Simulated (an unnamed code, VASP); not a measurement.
# HfS2 (1T-HfS2 bilayer, AB) in two plane-wave programs

One calculation is typed for both programs; each brings its own data sets. How far apart do they land? Of the first pair: The structure shown is the start of the unnamed-code relaxation below; VASP solves that cell, so the two are compared at the walk's first step.

Program: the unnamed code. Level of theory: plane waves, with VASP 6.6.1 beside it; PBE with D3(BJ). Results are calculated unless marked as measured.

## Step 1: The structure

The cell holds 6 atoms: 4 S and 2 Hf. Its edges and angles: a = 3.640 Å, b = 3.640 Å, c = 49.824 Å, α = 90.0°, β = 90.0°, γ = 120.0°. Vacuum lies along c.

## Step 2: unnamed code: relaxation, PBE with D3(BJ)

The unnamed code runs on its default PAW (the set named soft_2) files.

The two programs are compared at the cell with which this relaxation starts, whose forces are those of its first step.

Contents of input.yaml:

```yaml
crystal:
  lattice:
    - [3.64, 0.0, 0.0]
    - [-1.82, 3.1523324698, 0.0]
    - [0.0, 0.0, 49.824318383]
  atoms:
    - { symbol: S, position: [0.6666666667, 0.3333333333, 0.4054245127] }
    - { symbol: Hf, position: [0.0, 0.0, 0.437659366] }
    - { symbol: S, position: [0.3333333333, 0.6666666667, 0.4698942194] }
    - { symbol: S, position: [0.0, 0.0, 0.5301057806] }
    - { symbol: Hf, position: [0.3333333333, 0.6666666667, 0.562340634] }
    - { symbol: S, position: [0.6666666667, 0.3333333333, 0.5945754873] }
  periodic: [true, true, false]
kpoints:
  mp_grid: { grid: [12, 12, 1] }
hamiltonian:
  xc: pbe
  dispersion: d3bj
scf:
  occupations: { method: fermi_dirac, width: 0.05 }
  convergence: { dr2_threshold: 1.0e-09 }
relax:
  f_tol: 0.004
  max_steps: 90
  cell: {}
output:
  write_potential: true
  write_density: true
  volumetric_format: npy
```

On the command line:

```
dft run input.yaml --threads 4 --pin off --max-ram 8192MiB --backend cpu --events-out ev --progress --plain --runs-dir out
```

Numbers of over 12 decimals in the logs are rounded to 6 here.

Log:

```text
Warning: relax.cell: scf.convergence.dr2_threshold = 1e-9 eV is looser than the 1.59022901987e-10 eV advised for a relaxation that steers and ends on the stress (1e-10 eV for each atom of the cell: 6, times the square of relax.cell.stress_2d_tol = 0.05 N/m over 19.4 Å (the atoms' height at the walk's start and 5 Å past either face), 2.574e-2 GPa, over a crystal's default 0.05). What an SCF threshold leaves in a stress goes as its square root, and in the free energy as the threshold itself, and one threshold admits the most on a small cell: [figures from the program's tests cut] Set scf.convergence.dr2_threshold to 1.59022901987e-10 eV or tighter. [rest of the remark cut]
Engine: dft, aarch64-unknown-linux-gnu
Pseudopotentials: kind: paw
Pseudopotential: S, paw, valence charge 6, recommended cutoff 420 eV (normal), S.paw
Pseudopotential: Hf, paw, valence charge 26, recommended cutoff 420 eV (normal), Hf.paw
Functional definition: PBE
  parameter kappa = 0.804
  parameter beta = 0.066725
  exchange = pbe_x(kappa = kappa, mu = beta*pi^2/3)
  correlation = pbe_c(beta = beta)
Crystal: 6 atoms, lattice volume = 571.709 Å³
Basis set: ecut = 420 eV, 11003 PW (Γ), exchange–correlation on 50×50×720 points (8 copies of the dense FFT grid, shifted against one another)
Bands: 46, of which v1, the nominal top of the filled ones, is band 38 counted from 1 (37 counted from 0)
Symmetry: 12 space group operations
Space group: P-3m1 (ITA 164), of the structure as read, at distance tolerance 8.3e-5 Å
k-points: 19 of 144
Non-local potential: S, projectors of the file, l = 0: 2, l = 1: 2, l = 2: 2
Non-local potential: Hf, projectors of the file, l = 0: 3, l = 1: 2, l = 2: 2, l = 3: 3
PAW form: soft (Blöchl's): semilocal exchange-correlation on the pseudo side does not see the compensation charge
PAW one-centre angular grid: S, 110 points (default); XC on 64 Gauss nodes
PAW one-centre angular grid: Hf, 590 points (default); XC on 64 Gauss nodes
Initial density: superposition of atomic densities (neutral atoms: chi_scale 0, normalization atom), corrected by the library's trained network
Initial wavefunctions: pseudopotential atomic-orbital guess
Functional: x = pbe(κ = 0.804, μ = 0.219515), c = pbe(β = 0.066725)
SCF iter   1: F=—  HF=-35061.404256 eV  |F-HF|=—  |Δ(HF+E_count)|=         —  Δρ=7.42e-4  dr2=3.81e-3  ethr=1.77e-3  ⟨swp⟩=10.4  Hψ=4835  notcnv=0  defer=5
preconditioner: auto → Resta (q_TF=auto, 1.949 Å⁻¹)  ε∞=2.1  [insulator: Δε(μ)=0.696 eV  Ē_g=11.510 eV  σ=0.050 eV  W_gap=1.00  n_scr=30 (ndim 8)  ℏωp=12.0 eV  f_vac=0.743  D(μ)=0.00/eV (n_scr^D=0)  ε∞_Penn≈2.1  vacuum switching on, ρ_ref=9.6e-3 e/Å³]
SCF iter   2: F=—  HF=-35061.406200 eV  |F-HF|=—  |Δ(HF+E_count)|=   1.94e-3  Δρ=4.24e-4  dr2=1.24e-3  ethr=5.02e-6  ⟨swp⟩=4.2  Hψ=2862  notcnv=0  defer=41
SCF iter   3: F=—  HF=-35061.406829 eV  |F-HF|=—  |Δ(HF+E_count)|=   6.30e-4  Δρ=2.65e-4  dr2=2.09e-3  ethr=1.63e-6  ⟨swp⟩=3.0  Hψ=1401  notcnv=0  defer=41
SCF iter   4: F=—  HF=-35061.406850 eV  |F-HF|=—  |Δ(HF+E_count)|=   2.04e-5  Δρ=1.02e-4  dr2=1.04e-4  ethr=1.63e-6  ⟨swp⟩=2.5  Hψ=1086  notcnv=0  defer=41
SCF iter   5: F=—  HF=-35061.406956 eV  |F-HF|=—  |Δ(HF+E_count)|=   1.07e-4  Δρ=4.02e-5  dr2=1.34e-5  ethr=1.37e-7  ⟨swp⟩=3.1  Hψ=1544  notcnv=0  defer=41
SCF iter   6: F=—  HF=-35061.407085 eV  |F-HF|=—  |Δ(HF+E_count)|=   1.28e-4  Δρ=1.26e-5  dr2=6.48e-7  ethr=1.77e-8  ⟨swp⟩=3.2  Hψ=1723  notcnv=0  defer=41
SCF iter   7: F=—  HF=-35061.407138 eV  |F-HF|=—  |Δ(HF+E_count)|=   5.34e-5  Δρ=6.08e-6  dr2=1.52e-7  ethr=8.53e-10  ⟨swp⟩=3.1  Hψ=2025  notcnv=0  defer=41
SCF iter   8: F=—  HF=-35061.407138 eV  |F-HF|=—  |Δ(HF+E_count)|=   1.18e-7  Δρ=2.11e-6  dr2=1.63e-8  ethr=2.00e-10  ⟨swp⟩=3.1  Hψ=1863  notcnv=0  defer=41
SCF iter   9: F=—  HF=-35061.407138 eV  |F-HF|=—  |Δ(HF+E_count)|=   8.89e-8  Δρ=7.01e-7  dr2=1.80e-9  ethr=2.15e-11  ⟨swp⟩=3.3  Hψ=1998  notcnv=0  defer=41
SCF iter  10: F=-35061.407138 eV  HF=-35061.407138 eV  |F-HF|=2.91e-11  |Δ(HF+E_count)|=   4.21e-9  Δρ=8.83e-8  dr2=4.46e-11  ethr=1.32e-12  ⟨swp⟩=11.3  Hψ=7103  notcnv=0
SCF 1 converged in 10 iterations: F = -35061.407138 eV  dr2 = 4.46e-11
  greatest PAW one-centre occupation: 0.999 electrons in one spin orbital (limit 2), on the Hf atom at site 4 (counted from 0), in its partial waves of l = 0
[...]
Crystal: 6 atoms, lattice volume = 563.583 Å³
[...]
preconditioner: auto → Resta (q_TF=auto, 1.954 Å⁻¹)  ε∞=2.1  [insulator: Δε(μ)=1.044 eV  Ē_g=11.712 eV  σ=0.050 eV  W_gap=1.00  n_scr=30 (ndim 8)  ℏωp=12.1 eV  f_vac=0.754  D(μ)=0.00/eV (n_scr^D=0)  ε∞_Penn≈2.1  vacuum switching on, ρ_ref=9.9e-3 e/Å³]
[...]
SCF iter   6: F=—  HF=-35062.007063 eV  |F-HF|=—  |Δ(HF+E_count)|=   5.84e-8  Δρ=3.88e-6  dr2=4.09e-8  ethr=6.93e-10  ⟨swp⟩=3.2  Hψ=1712  notcnv=0
SCF iter   7: F=—  HF=-35062.007063 eV  |F-HF|=—  |Δ(HF+E_count)|=   2.00e-8  Δρ=1.27e-6  dr2=1.35e-8  ethr=5.38e-11  ⟨swp⟩=3.1  Hψ=2092  notcnv=0
SCF iter   8: F=—  HF=-35062.007063 eV  |F-HF|=—  |Δ(HF+E_count)|=   4.56e-9  Δρ=5.02e-7  dr2=1.94e-9  ethr=1.78e-11  ⟨swp⟩=2.8  Hψ=1977  notcnv=0
SCF iter   9: F=-35062.007063 eV  HF=-35062.007063 eV  |F-HF|=2.69e-10  |Δ(HF+E_count)|=  1.02e-10  Δρ=1.00e-7  dr2=4.35e-11  ethr=1.32e-12  ⟨swp⟩=11.1  Hψ=6833  notcnv=0
SCF 5 converged in 9 iterations: F = -35062.007063 eV  dr2 = 4.35e-11
relax step   5: F+E_penalty+E_count = -35062.00706314 eV  Δ(F+E_penalty+E_count) = -1.070e-4 eV  max|allowed force component| = 9.321e-4 eV/Å  Δτ_max = 0.0072 Å  P = +0.021 N/m  Ω = 563.583 Å³  energy of the carried Pulay correction = +2.391e-4 eV  fix = [c, alpha, beta]  reactions: c +0.000 N/m  (9 SCF iters, accepted)
Initial wavefunctions: pseudopotential atomic-orbital guess (no wavefunctions were taken with the density)
iter 1 solved again at ethr=1.38e-7 eV; its pass at ethr=3.10e-3 eV (dr2=1.05e-4 eV) is discarded
SCF iter   1: F=—  HF=-35062.006595 eV  |F-HF|=—  |Δ(HF+E_count)|=         —  Δρ=6.33e-6  dr2=4.00e-8  ethr=1.38e-7  ⟨swp⟩=6.7  Hψ=9838  notcnv=0  defer=1
eigensolver tolerance schedule: the retry pair's looser diagonalisation over-reported the residual by 2616.89 of it (diagonalisation noise at 0.13 of the residual, at the tolerance the schedule requests for it); recorded, not acted on — ethr = c·dr2/N_el stays at c = 1.0e-1
preconditioner: auto → Resta (q_TF=auto, 1.954 Å⁻¹)  ε∞=2.1  [insulator: Δε(μ)=1.045 eV  Ē_g=11.711 eV  σ=0.050 eV  W_gap=1.00  n_scr=30 (ndim 8)  ℏωp=12.1 eV  f_vac=0.753  D(μ)=0.00/eV (n_scr^D=0)  ε∞_Penn≈2.1  vacuum switching on, ρ_ref=9.9e-3 e/Å³]
SCF iter   2: F=—  HF=-35062.006802 eV  |F-HF|=—  |Δ(HF+E_count)|=   2.07e-4  Δρ=3.99e-6  dr2=3.63e-8  ethr=5.27e-11  ⟨swp⟩=4.8  Hψ=3303  notcnv=0
SCF iter   3: F=—  HF=-35062.006802 eV  |F-HF|=—  |Δ(HF+E_count)|=  2.76e-10  Δρ=2.01e-6  dr2=6.38e-9  ethr=4.77e-11  ⟨swp⟩=2.1  Hψ=1573  notcnv=0
SCF iter   4: F=—  HF=-35062.006802 eV  |F-HF|=—  |Δ(HF+E_count)|=   7.49e-9  Δρ=8.46e-7  dr2=8.05e-9  ethr=8.39e-12  ⟨swp⟩=3.1  Hψ=1999  notcnv=0
SCF iter   5: F=-35062.006802 eV  HF=-35062.006802 eV  |F-HF|=4.22e-10  |Δ(HF+E_count)|=  2.76e-10  Δρ=2.95e-7  dr2=4.59e-10  ethr=1.32e-12  ⟨swp⟩=15.8  Hψ=8388  notcnv=0
SCF 6 converged in 5 iterations: F = -35062.006802 eV  dr2 = 4.59e-10
relax step   6: F+E_penalty+E_count = -35062.00680190 eV  Δ(F+E_penalty+E_count) = +2.612e-4 eV  max|allowed force component| = 9.959e-4 eV/Å  Δτ_max = 0.0000 Å  P = +0.024 N/m  Ω = 563.583 Å³  fix = [c, alpha, beta]  reactions: c +0.000 N/m  stress off target by 2.41e-2 N/m on what of the cell is left free  SCF on the basis re-selected at this cell (its energy is not comparable with the rows above)  (5 SCF iters)
basis re-selected at this cell: Δ(F+E_penalty+E_count) = +2.612e-4 eV, ΔP = +0.003 N/m vs the last step (what re-selecting the basis moved, of the pressure what is left beyond the Pulay correction that the steps carried, after the strain that the cell walked since its last selection, with what the two solves' SCF thresholds leave and, on support functions, any second-order correction that the steps lacked; it is no m [...]
SCF converged after 5 iterations
Free energy (F): -35062.006802 eV
Harris-Foulkes:  -35062.006802 eV  (|F-HF|=4.22e-10)
Internal energy: -35062.006800 eV  (E = F + TS)
E sigma→0 (E₀):  -35062.006801 eV
Entropy (-TS):   -0.000002 eV (-0.000 meV/atom)
Fermi energy:    -5.807726 eV
--- Per-component energies (eV) ---
  E_band       = -1579.331134
  E_kinetic    = 1269.038093
  E_local      = -425680.926177  (includes V_loc(G=0)·N_el)
  E_nonlocal   = -2373.626230
  E_hartree    = 211628.853620
  E_xc         = -988.284544
  E_vxc        = -881.660666  (∫ρ·V_xc dr)
  E_paw        = -16254.917331  (= ΣΔE_a)
  E_vpaw       = 2830.129155  (= ΣTr[D̂ρ^β])
  E_aug_tail   = 0.000004  (compensation charges beyond the density's cutoff)
  E_ewald      = 197339.513335
  E_disp       = -1.657571  (pairwise vdW)
  E_smearing   = -0.000002  (= −TS)
  E_closure    = -0.000000  (closes the sum)
  Σ components = -35062.006802   (vs F -35062.006802, Δ=0.00e0)
--- Forces (eV/Å), atoms counted from 1 ---
  atom   1  S     -0.00000000     0.00000000    -0.00012974
  atom   2  Hf    -0.00000000    -0.00000000     0.00072871
  atom   3  S      0.00000000    -0.00000000     0.00099588
  atom   4  S      0.00000000     0.00000000    -0.00099588
  atom   5  Hf    -0.00000000     0.00000000    -0.00072871
  atom   6  S     -0.00000000    -0.00000000     0.00012974
  max |Σ_I F_I| component: 1.85e-17 eV/Å
--- 2D stress c σ (N/m, compression-positive) ---
        0.024088      -0.000000      -0.000000
       -0.000000       0.024088       0.000000
       -0.000000       0.000000       0.000000
  P = ½ c Tr σ = 0.0241 N/m
--- Band table (eV; the first three rows and the last of 19) ---
  k-point 0: bands = [... 34 lower, -6.3844, -6.3844, -6.3128, -6.3128, -4.2910, -4.2910, -4.2749, -4.2749, ... 4 higher]
  k-point 1: bands = [... 34 lower, -6.8258, -6.6379, -6.5912, -6.5127, -4.2797, -4.2379, -4.0447, -4.0110, ... 4 higher]
  k-point 2: bands = [... 34 lower, -7.0554, -6.9804, -6.8939, -6.5875, -4.4816, -4.3678, -3.5285, -3.4805, ... 4 higher]
  k-point 18: bands = [... 34 lower, -8.2579, -8.2339, -7.9329, -7.9329, -3.5201, -3.5201, -2.8161, -2.7157, ... 4 higher]
  the weakly bound empty levels are not read free of the cell's end (no_gap_told)
--- Relaxed structure (5 steps of the walk, 5 accepted, 1 SCFs on fresh bases) ---
  F+E_penalty+E_count = -35062.00680190 eV   max|allowed force component| = 9.959e-4 eV/Å   (the final SCF, on the basis selected at the relaxed cell)
  cell:  # Å, volume = 563.5834 Å³
    - [3.614041, 0, 0]
    - [-1.807021, 3.129852, 0]
    - [0, 0, 49.824318383]
  atoms:
    - { symbol: S, position: [0.666667, 0.333333, 0.411224] }
    - { symbol: Hf, position: [-2.8383805483888036e-18, 0, 0.440461] }
    - { symbol: S, position: [0.333333, 0.666667, 0.469629] }
    - { symbol: S, position: [-2.685265562076267e-19, 0, 0.530371] }
    - { symbol: Hf, position: [0.333333, 0.666667, 0.559539] }
    - { symbol: S, position: [0.666667, 0.333333, 0.588776] }
```

Elapsed: 2.1 min, on 4 threads of Arm Neoverse N1, shared host; peak memory 1.3 GiB.

The column dr2 measures how far the density is from self-consistency, as an energy; F and HF (Harris–Foulkes) agree once it is small.

[end of part 1 of 2]

[Lines on the potential files, build, host, timing and source positions are cut from VASP's logs without a mark.]

[Logs are printed without paths, hosts, clocks, repeated set-up lines and the standing remarks that a program may print on its own settings, such as how far it seeks lower states.]

[Hosts, paths, dates, database ids (printed as entryN), source tags and the programs' standing remarks are cut or masked in the printed files.]

[VASP runs that did not converge can be left out without a line of their own.]
